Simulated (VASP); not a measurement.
# Sb (space group I4/mcm): computed properties

Level of theory: LDA (Ceperley-Alder, Perdew-Zunger), VASP's LDA PAW potentials (set 64) (plane waves; VASP 6.6.1).

For Sb, the space group comes out as I4/mcm (140) and the cell comes out as a = 7.9186 Å, b = 7.9186 Å, c = 4.0492 Å, α = 90.00°, β = 90.00°, γ = 90.00°. The volume per atom is 31.74 Å³/atom, the band gap (over mesh and band path) comes out as none (metal, semimetal or under 0.01 eV) and the band gap with spin-orbit coupling is none (metallic). The density is 6.37 g/cm³.

```yaml
crystal:
  lattice:
    - [-3.95928, 3.95928, 2.02458]
    - [3.95928, -3.95928, 2.02458]
    - [3.95928, 3.95928, -2.02458]
  atoms:
    - { symbol: Sb, position: [0.34863, 0.15137, 0.50000] }
    - { symbol: Sb, position: [0.65137, 0.84863, 0.50000] }
    - { symbol: Sb, position: [0.15137, 0.65137, 0.80273] }
    - { symbol: Sb, position: [0.84863, 0.34863, 0.19727] }
```

Unless said otherwise, spin-orbit coupling is left out, though it shifts the bands of the heavy elements here.

The structure comes from a computed database's Sb entry (I4/mcm); how it stands against other phases isn't given here. It was relaxed first. Symmetry was kept, so distortions that lower it aren't found.
